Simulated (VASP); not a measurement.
**Si in VASP: how settings move the PBE single point**

The PBE single point of Si built on the lonsdaleite prototype, under -4.0 % strain along z alone is repeated with altered inputs. Which of them can be trusted?

The runs shown are made with VASP 6.6.1. PAW datasets, plane waves. No spin polarisation (in the reference) and no zero-point or thermal motion.

## (1) Starting point

The cell comes from an earlier relaxation with r2SCAN in another program, then strained, with the atoms relaxed again. Some of the altered inputs switch spin polarisation on.

Space group P6_3/mmc (No. 194), hexagonal; conventional cell a = 3.832 Å, c = 6.088 Å, 19.36 Å³ an atom. Near Si stand 4 Si at 2.31–2.33 Å.

Structure file:

```
CELL_PARAMETERS angstrom
3.83213 0.00000 0.00000
-1.91606 3.31872 0.00000
0.00000 0.00000 6.08757
ATOMIC_POSITIONS crystal
Si 0.33333 0.66667 0.99773
Si 0.66667 0.33333 0.49773
Si 0.33333 0.66667 0.37727
Si 0.66667 0.33333 0.87727
```

## (2) Baseline

Contents of INCAR:

```
ENCUT = 520.000000
SIGMA = 0.020000
EDIFF = 1.00e-07
GGA = PE
PREC = Accurate
IBRION = -1
ISIF = 2
ISMEAR = -1
NBANDS = 16
NELM = 120
NSW = 0
LASPH = .TRUE.
LCHARG = .FALSE.
LWAVE = .FALSE.
LREAL = .FALSE.
```

Contents of KPOINTS:

```
KPOINTS created by Atomic Simulation Environment
0
Gamma
12 12 4
0 0 0
```

Contents of POSCAR:

```
Si
 1.0000000000000000
     3.8321295590073570    0.0000000000000000    0.0000000000000000
    -1.9160647795036785    3.3187215486936292    0.0000000000000000
     0.0000000000000000    0.0000000000000000    6.0875681860000004
 Si
   4
Cartesian
 -0.0000000000000000  2.2124810324624193 -0.0138384338235808
  1.9160647795036783  1.1062405162312097  3.0299456591764198
 -0.0000000000000000  2.2124810324624193  2.2966765035735808
  1.9160647795036783  1.1062405162312097  5.3404605965735810
```

A file KPOINTS_OPT adds named points for the levels; it doesn't enter the self-consistent loop.

Potentials: the recommended PBE PAW datasets, 16 valence electrons.

On the command line:

```sh
$ mpirun -np 1 vasp_std
```

The closing lines of the self-consistent loop in OSZICAR:

```text
DAV:  11    -0.215404981021E+02   -0.84472E-05   -0.12035E-05  2360   0.185E-02    0.100E-02
DAV:  12    -0.215404998067E+02   -0.17046E-05   -0.17048E-06  2192   0.728E-03    0.188E-03
DAV:  13    -0.215404997832E+02    0.23436E-07   -0.29893E-07  2328   0.279E-03
   1 F= -.21540500E+02 E0= -.21540492E+02  d E =-.159230E-04
```

Run time: 60 s. Hardware: 1 MPI rank of Intel Xeon Platinum 8488C, shared host; peak memory 0.23 GiB.

It gives: energy (σ→0) -21.5405 eV, pressure 5.47 GPa, gap on the mesh 0.19 eV.

## (3) Try 1

INCAR: that of step 2 with these lines changed.

```diff
@@ -15 +15,2 @@
 LREAL = .FALSE.
+NELMIN = 4
```

KPOINTS is that of step 2.

POSCAR is that of step 2.

On the command line:

```sh
$ mpirun -np 1 vasp_std
```

Standard output, without the iteration lines:

```text
POSCAR found type information on POSCAR Si
 POSCAR found :  1 types and       4 ions
 LDA part: xc-table for (Slater+PW92), standard interpolation
 POSCAR, INCAR and KPOINTS ok, starting setup
 FFT: planning ... GRIDC
 FFT: planning ... GRID_SOFT
 FFT: planning ... GRID
 WAVECAR not read
 entering main loop
```

OSZICAR:

```text
N       E                     dE             d eps       ncg     rms          rms(c)
DAV:   1     0.276044317594E+02    0.27604E+02   -0.59847E+03  1824   0.821E+02
DAV:   2    -0.200699700497E+02   -0.47674E+02   -0.43280E+02  2472   0.124E+02
DAV:   3    -0.219304160283E+02   -0.18604E+01   -0.18460E+01  2456   0.229E+01
DAV:   4    -0.219514202952E+02   -0.21004E-01   -0.20999E-01  2256   0.314E+00
DAV:   5    -0.219517854224E+02   -0.36513E-03   -0.36509E-03  2456   0.388E-01    0.721E+00
DAV:   6    -0.216654930250E+02    0.28629E+00   -0.11737E-01  2176   0.163E+00    0.441E+00
DAV:   7    -0.215377095274E+02    0.12778E+00   -0.24110E-01  2232   0.244E+00    0.280E-01
DAV:   8    -0.215398617125E+02   -0.21522E-02   -0.17294E-02  2128   0.672E-01    0.116E-01
DAV:   9    -0.215403688726E+02   -0.50716E-03   -0.68490E-04  2416   0.152E-01    0.863E-02
DAV:  10    -0.215404896549E+02   -0.12078E-03   -0.11871E-04  2192   0.546E-02    0.143E-02
DAV:  11    -0.215404981021E+02   -0.84472E-05   -0.12035E-05  2360   0.185E-02    0.100E-02
DAV:  12    -0.215404998067E+02   -0.17046E-05   -0.17048E-06  2192   0.728E-03    0.188E-03
DAV:  13    -0.215404997832E+02    0.23436E-07   -0.29893E-07  2328   0.279E-03
   1 F= -.21540500E+02 E0= -.21540492E+02  d E =-.159230E-04
```

Parts of OUTCAR:

```text
k-points           NKPTS =     57   k-points in BZ     NKDIM =     57   number of bands    NBANDS=     16

   NELECT =      16.0000    total number of electrons

   dimension x,y,z NGX =    30 NGY =   30 NGZ =   48
   dimension x,y,z NGXF=    60 NGYF=   60 NGZF=   96

  energy-cutoff  :      520.00
  volume of cell :       77.42
      direct lattice vectors                 reciprocal lattice vectors
     3.832129559  0.000000000  0.000000000     0.260951511  0.150660425  0.000000000
    -1.916064780  3.318721549  0.000000000     0.000000000  0.301320851  0.000000000
     0.000000000  0.000000000  6.087568186     0.000000000  0.000000000  0.164269207

 k-points in reciprocal lattice and weights: KPOINTS created by Atomic Simulation Env
   0.00000000  0.00000000  0.00000000       0.002
   0.08333333  0.00000000  0.00000000       0.010
   0.16666667 -0.00000000  0.00000000       0.010
   0.25000000  0.00000000  0.00000000       0.010
   0.33333333 -0.00000000  0.00000000       0.010
   0.41666667  0.00000000  0.00000000       0.010
   0.50000000  0.00000000  0.00000000       0.005
   0.08333333  0.08333333  0.00000000       0.010
[... 49 more k-points ...]

 E-fermi :   6.4628

 k-point     1 :       0.0000    0.0000    0.0000
  band No.  band energies     occupation
      1      -6.0395      2.00000
      2      -3.4344      2.00000
      3      -0.8948      2.00000
      4       4.6203      2.00000
      5       4.6203      2.00000
      6       6.3143      1.99881
      7       6.3694      1.98140
      8       6.3694      1.98140
      9       7.0882      0.00000
     10       8.2306      0.00000
     11       8.2306      0.00000
     12       9.3939      0.00000
     13      10.2802      0.00000
     14      10.6168      0.00000
     15      10.6168      0.00000
     16      12.1648      0.00000

 k-point     2 :       0.0833    0.0000    0.0000
  band No.  band energies     occupation
      1      -5.9586      2.00000
      2      -3.3520      2.00000
      3      -0.8525      2.00000
      4       3.9241      2.00000
      5       4.4527      2.00000
      6       5.7760      2.00000
      7       6.1424      2.00000
      8       6.2211      1.99999
      9       7.5739      0.00000
     10       8.3957      0.00000
     11       8.4931      0.00000
     12       9.5102      0.00000
     13      10.3637      0.00000
     14      10.9259      0.00000
     15      10.9709      0.00000
     16      11.6996      0.00000

 k-point     3 :       0.1667   -0.0000    0.0000
  band No.  band energies     occupation
      1      -5.7179      2.00000
      2      -3.1063      2.00000
      3      -0.7553      2.00000
      4       2.7417      2.00000
      5       4.0797      2.00000
      6       4.5793      2.00000
      7       5.6755      2.00000
      8       5.8820      2.00000
      9       7.5773      0.00000
     10       9.0699      0.00000
     11       9.4938      0.00000
     12       9.7152      0.00000
     13      10.0375      0.00000
     14      10.9973      0.00000
     15      11.7455      0.00000
     16      11.8677      0.00000

[... the tables of k-points 4 to 57 left out ...]

  Total        1.4363439      1.4363439      5.0549299      0.0000000      0.0000000      0.0000000
  in kB       29.7244740     29.7244740    104.6094414      0.0000000      0.0000000      0.0000000
  external PRESSURE =      54.6861298 kB  Pullay stress =       0.0000000 kB

 POSITION                                       TOTAL-FORCE (eV/Angst)
 -----------------------------------------------------------------------------------
      0.00000      2.21248      6.07373         0.000000     -0.000000     -0.034691
      1.91606      1.10624      3.02995        -0.000000      0.000000     -0.034691
      0.00000      2.21248      2.29668         0.000000     -0.000000      0.034691
      1.91606      1.10624      5.34046         0.000000      0.000000      0.034691
 -----------------------------------------------------------------------------------
    total drift:                                0.000000     -0.000000     -0.000000

  FREE ENERGIE OF THE ION-ELECTRON SYSTEM (eV)
  ---------------------------------------------------
  free  energy   TOTEN  =       -21.5404997832 eV

  energy  without entropy=      -21.5404838602  energy(sigma->0) =      -21.54049182
```

Wall time 64 s (1 MPI rank of Intel Xeon Platinum 8488C, shared host); peak memory 0.21 GiB.

Changed: NELMIN = 4. The run ends normally. Against the reference the energy moves by less than 0.1 meV/atom. These tags change the road and not the goal, and the results agree.

## (4) Try 2

INCAR: that of step 2 with these lines changed.

```diff
@@ -15 +15,2 @@
 LREAL = .FALSE.
+NELECT = 15.9
```

Contents of KPOINTS:

```
KPOINTS created by Atomic Simulation Environment
0
Monkhorst-Pack
12 12 4
0 0 0
```

POSCAR is that of step 2.

On the command line:

```sh
$ mpirun -np 1 vasp_std
```

Printed to the terminal (iteration lines stand in OSZICAR):

```text
POSCAR found type information on POSCAR Si
 POSCAR found :  1 types and       4 ions
 LDA part: xc-table for (Slater+PW92), standard interpolation
 POSCAR, INCAR and KPOINTS ok, starting setup
 FFT: planning ... GRIDC
 FFT: planning ... GRID_SOFT
 FFT: planning ... GRID
 WAVECAR not read
 entering main loop
 the old and the new charge density differ
    0.713E+00
```

OSZICAR:

```text
N       E                     dE             d eps       ncg     rms          rms(c)
DAV:   1     0.253785231938E+02    0.25379E+02   -0.55536E+03  2688   0.759E+02
DAV:   2    -0.206926885075E+02   -0.46071E+02   -0.41730E+02  3720   0.122E+02
DAV:   3    -0.224775386526E+02   -0.17849E+01   -0.17675E+01  3592   0.222E+01
DAV:   4    -0.224981818890E+02   -0.20643E-01   -0.20637E-01  3424   0.307E+00
DAV:   5    -0.224985345213E+02   -0.35263E-03   -0.35257E-03  3752   0.378E-01    0.713E+00
DAV:   6    -0.222592871665E+02    0.23925E+00   -0.93980E-02  3248   0.148E+00    0.435E+00
DAV:   7    -0.221407302775E+02    0.11856E+00   -0.22405E-01  3304   0.236E+00    0.259E-01
DAV:   8    -0.221428110741E+02   -0.20808E-02   -0.17573E-02  3224   0.678E-01    0.120E-01
DAV:   9    -0.221429994678E+02   -0.18839E-03   -0.69901E-04  3832   0.152E-01    0.943E-02
DAV:  10    -0.221431818902E+02   -0.18242E-03   -0.25064E-04  3104   0.786E-02    0.148E-02
DAV:  11    -0.221431944280E+02   -0.12538E-04   -0.22550E-05  3608   0.256E-02    0.826E-03
DAV:  12    -0.221431962869E+02   -0.18589E-05   -0.21343E-06  3256   0.793E-03    0.327E-03
DAV:  13    -0.221431967496E+02   -0.46276E-06   -0.91647E-07  3264   0.493E-03    0.100E-03
DAV:  14    -0.221431968177E+02   -0.68067E-07   -0.93443E-08  3096   0.180E-03
   1 F= -.22143197E+02 E0= -.22142814E+02  d E =-.766495E-03
```

OUTCAR, selected sections:

```text
k-points           NKPTS =     84   k-points in BZ     NKDIM =     84   number of bands    NBANDS=     16

   NELECT =      15.9000    total number of electrons

   dimension x,y,z NGX =    30 NGY =   30 NGZ =   48
   dimension x,y,z NGXF=    60 NGYF=   60 NGZF=   96

  energy-cutoff  :      520.00
  volume of cell :       77.42
      direct lattice vectors                 reciprocal lattice vectors
     3.832129559  0.000000000  0.000000000     0.260951511  0.150660425  0.000000000
    -1.916064780  3.318721549  0.000000000     0.000000000  0.301320851  0.000000000
     0.000000000  0.000000000  6.087568186     0.000000000  0.000000000  0.164269207

 k-points in reciprocal lattice and weights: KPOINTS created by Atomic Simulation Env
   0.04166667  0.04166667  0.12500000       0.007
   0.12500000  0.04166667  0.12500000       0.014
   0.20833333  0.04166667  0.12500000       0.014
   0.29166667  0.04166667  0.12500000       0.014
   0.37500000  0.04166667  0.12500000       0.014
   0.45833333  0.04166667  0.12500000       0.014
  -0.45833333  0.04166667  0.12500000       0.014
  -0.37500000  0.04166667  0.12500000       0.014
[... 76 more k-points ...]

 E-fermi :   5.9258

 k-point     1 :       0.0417    0.0417    0.1250
  band No.  band energies     occupation
      1      -5.9215      2.00000
      2      -3.6201      2.00000
      3      -0.5104      2.00000
      4       4.1203      2.00000
      5       4.5204      2.00000
      6       5.5322      2.00000
      7       6.0445      0.00527
      8       6.1182      0.00013
      9       7.5803      0.00000
     10       8.2986      0.00000
     11       8.5873      0.00000
     12       9.4831      0.00000
     13      10.4560      0.00000
     14      10.5654      0.00000
     15      10.9623      0.00000
     16      12.0944      0.00000

 k-point     2 :       0.1250    0.0417    0.1250
  band No.  band energies     occupation
      1      -5.7208      2.00000
      2      -3.4188      2.00000
      3      -0.4282      2.00000
      4       3.0549      2.00000
      5       4.1437      2.00000
      6       4.5665      2.00000
      7       5.7548      1.99961
      8       5.7922      1.99749
      9       7.7437      0.00000
     10       8.7279      0.00000
     11       9.3735      0.00000
     12       9.6534      0.00000
     13      10.1362      0.00000
     14      11.0787      0.00000
     15      11.6041      0.00000
     16      11.9845      0.00000

 k-point     3 :       0.2083    0.0417    0.1250
  band No.  band energies     occupation
      1      -5.3657      2.00000
      2      -3.0641      2.00000
      3      -0.4021      2.00000
      4       2.0369      2.00000
      5       3.3318      2.00000
      6       3.7245      2.00000
      7       5.2951      2.00000
      8       5.4000      2.00000
      9       7.4638      0.00000
     10       9.3170      0.00000
     11       9.5204      0.00000
     12       9.5477      0.00000
     13      10.7111      0.00000
     14      11.4596      0.00000
     15      12.0559      0.00000
     16      12.3557      0.00000

[... the tables of k-points 4 to 84 left out ...]

  Total        0.4418422      0.4418422      3.9142901      0.0000000      0.0000000      0.0000000
  in kB        9.1437196      9.1437196     81.0044267      0.0000000      0.0000000      0.0000000
  external PRESSURE =      33.0972887 kB  Pullay stress =       0.0000000 kB

 POSITION                                       TOTAL-FORCE (eV/Angst)
 -----------------------------------------------------------------------------------
      0.00000      2.21248      6.07373         0.000000     -0.000000      0.034226
      1.91606      1.10624      3.02995         0.000000     -0.000000      0.034226
      0.00000      2.21248      2.29668         0.000000     -0.000000     -0.034226
      1.91606      1.10624      5.34046        -0.000000      0.000000     -0.034226
 -----------------------------------------------------------------------------------
    total drift:                                0.000000     -0.000000     -0.000000

  FREE ENERGIE OF THE ION-ELECTRON SYSTEM (eV)
  ---------------------------------------------------
  free  energy   TOTEN  =       -22.1431968177 eV

  energy  without entropy=      -22.1424303228  energy(sigma->0) =      -22.14281357
```

It took 79 s on 1 MPI rank of Intel Xeon Platinum 8488C, shared host; peak memory 0.22 GiB.

Changed: NELECT = 15.9, shifted mesh. VASP runs to the end. Its total energy is on another scale than the reference's; the pressure goes from 5.5 to 3.3 GPa. The pressure of a charged cell depends on the background and is no physical response. The cell is charged, with a uniform background to balance it.

## (5) Try 3

INCAR: that of step 2 with these lines changed.

```diff
@@ -15 +15,3 @@
 LREAL = .FALSE.
+ISPIN = 2
+MAGMOM = 3 3 3 -3
```

KPOINTS is that of step 2.

POSCAR is that of step 2.

On the command line:

```sh
$ mpirun -np 1 vasp_std
```

Printed to the terminal (iteration lines stand in OSZICAR):

```text
POSCAR found type information on POSCAR Si
 POSCAR found :  1 types and       4 ions
 LDA part: xc-table for (Slater+PW92), standard interpolation
 POSCAR, INCAR and KPOINTS ok, starting setup
 FFT: planning ... GRIDC
 FFT: planning ... GRID_SOFT
 FFT: planning ... GRID
 WAVECAR not read
 entering main loop
```

OSZICAR:

```text
N       E                     dE             d eps       ncg     rms          rms(c)
DAV:   1     0.319924581198E+02    0.31992E+02   -0.61920E+03  4416   0.801E+02
DAV:   2    -0.143109526184E+02   -0.46303E+02   -0.42456E+02  5904   0.123E+02
DAV:   3    -0.161517399516E+02   -0.18408E+01   -0.18237E+01  6080   0.230E+01
DAV:   4    -0.161722331030E+02   -0.20493E-01   -0.20488E-01  5464   0.313E+00
DAV:   5    -0.161725873940E+02   -0.35429E-03   -0.35426E-03  6112   0.388E-01    0.129E+01
DAV:   6    -0.209378861043E+02   -0.47653E+01   -0.42977E+00  5752   0.121E+01    0.653E+00
DAV:   7    -0.215579888677E+02   -0.62010E+00   -0.93426E-01  6016   0.528E+00    0.380E+00
DAV:   8    -0.215319403776E+02    0.26048E-01   -0.11866E-01  6048   0.196E+00    0.139E+00
DAV:   9    -0.215359276854E+02   -0.39873E-02   -0.34866E-02  5360   0.104E+00    0.395E-01
DAV:  10    -0.215397594945E+02   -0.38318E-02   -0.60549E-03  5568   0.487E-01    0.144E-01
DAV:  11    -0.215402451622E+02   -0.48567E-03   -0.52586E-04  5832   0.130E-01    0.744E-02
DAV:  12    -0.215404064892E+02   -0.16133E-03   -0.11462E-04  5256   0.626E-02    0.400E-02
DAV:  13    -0.215404873044E+02   -0.80815E-04   -0.81473E-05  5192   0.515E-02    0.138E-02
DAV:  14    -0.215404974192E+02   -0.10115E-04   -0.10078E-05  5832   0.196E-02    0.678E-03
DAV:  15    -0.215404992947E+02   -0.18755E-05   -0.22026E-06  5576   0.828E-03    0.246E-03
DAV:  16    -0.215404997238E+02   -0.42918E-06   -0.43977E-07  5720   0.381E-03    0.105E-03
DAV:  17    -0.215404997780E+02   -0.54149E-07   -0.55315E-08  3896   0.149E-03
   1 F= -.21540500E+02 E0= -.21540492E+02  d E =-.159280E-04  mag=    -0.0000
```

OUTCAR, selected sections:

```text
k-points           NKPTS =     69   k-points in BZ     NKDIM =     69   number of bands    NBANDS=     16

   NELECT =      16.0000    total number of electrons

   dimension x,y,z NGX =    30 NGY =   30 NGZ =   48
   dimension x,y,z NGXF=    60 NGYF=   60 NGZF=   96

  energy-cutoff  :      520.00
  volume of cell :       77.42
      direct lattice vectors                 reciprocal lattice vectors
     3.832129559  0.000000000  0.000000000     0.260951511  0.150660425  0.000000000
    -1.916064780  3.318721549  0.000000000     0.000000000  0.301320851  0.000000000
     0.000000000  0.000000000  6.087568186     0.000000000  0.000000000  0.164269207

 k-points in reciprocal lattice and weights: KPOINTS created by Atomic Simulation Env
   0.00000000  0.00000000  0.00000000       0.002
   0.08333333  0.00000000  0.00000000       0.010
   0.16666667 -0.00000000  0.00000000       0.010
   0.25000000  0.00000000  0.00000000       0.010
   0.33333333 -0.00000000  0.00000000       0.010
   0.41666667  0.00000000  0.00000000       0.010
   0.50000000  0.00000000  0.00000000       0.005
   0.08333333  0.08333333  0.00000000       0.010
[... 61 more k-points ...]

 E-fermi :   6.4627

 k-point     1 :       0.0000    0.0000    0.0000
  band No.  band energies     occupation
      1      -6.0396      1.00000
      2      -3.4345      1.00000
      3      -0.8948      1.00000
      4       4.6203      1.00000
      5       4.6203      1.00000
      6       6.3143      0.99940
      7       6.3694      0.99070
      8       6.3694      0.99070
      9       7.0881      0.00000
     10       8.2306      0.00000
     11       8.2306      0.00000
     12       9.3938      0.00000
     13      10.2802      0.00000
     14      10.6168      0.00000
     15      10.6168      0.00000
     16      12.1648      0.00000

 k-point     2 :       0.0833    0.0000    0.0000
  band No.  band energies     occupation
      1      -5.9586      1.00000
      2      -3.3520      1.00000
      3      -0.8525      1.00000
      4       3.9240      1.00000
      5       4.4527      1.00000
      6       5.7760      1.00000
      7       6.1424      1.00000
      8       6.2211      0.99999
      9       7.5738      0.00000
     10       8.3957      0.00000
     11       8.4931      0.00000
     12       9.5102      0.00000
     13      10.3637      0.00000
     14      10.9259      0.00000
     15      10.9708      0.00000
     16      11.6996      0.00000

 k-point     3 :       0.1667   -0.0000    0.0000
  band No.  band energies     occupation
      1      -5.7179      1.00000
      2      -3.1064      1.00000
      3      -0.7553      1.00000
      4       2.7416      1.00000
      5       4.0797      1.00000
      6       4.5793      1.00000
      7       5.6755      1.00000
      8       5.8820      1.00000
      9       7.5773      0.00000
     10       9.0699      0.00000
     11       9.4937      0.00000
     12       9.7152      0.00000
     13      10.0375      0.00000
     14      10.9973      0.00000
     15      11.7455      0.00000
     16      11.8676      0.00000

[... the tables of k-points 4 to 69 left out ...]

  Total        1.4363200      1.4363200      5.0555060     -0.0000000      0.0000000      0.0000000
  in kB       29.7239785     29.7239785    104.6213637     -0.0000000      0.0000000      0.0000000
  external PRESSURE =      54.6897736 kB  Pullay stress =       0.0000000 kB

 POSITION                                       TOTAL-FORCE (eV/Angst)
 -----------------------------------------------------------------------------------
      0.00000      2.21248      6.07373        -0.000000     -0.000000     -0.034694
      1.91606      1.10624      3.02995        -0.000000      0.000000     -0.034710
      0.00000      2.21248      2.29668         0.000000     -0.000000      0.034703
      1.91606      1.10624      5.34046        -0.000000      0.000000      0.034701
 -----------------------------------------------------------------------------------
    total drift:                                0.000000     -0.000000      0.000000

  FREE ENERGIE OF THE ION-ELECTRON SYSTEM (eV)
  ---------------------------------------------------
  free  energy   TOTEN  =       -21.5404997780 eV

  energy  without entropy=      -21.5404838500  energy(sigma->0) =      -21.54049181
```

It took 2.5 min on 1 MPI rank of Intel Xeon Platinum 8488C, shared host; peak memory 0.28 GiB.

Changed: ISPIN = 2, MAGMOM = 3 3 3 -3. The run ends normally. Against the reference the energy moves by less than 0.1 meV/atom. The run starts with moments and ends with 0.00 μB a cell: no net moment is left.

(Continued in part 2 of 2.)
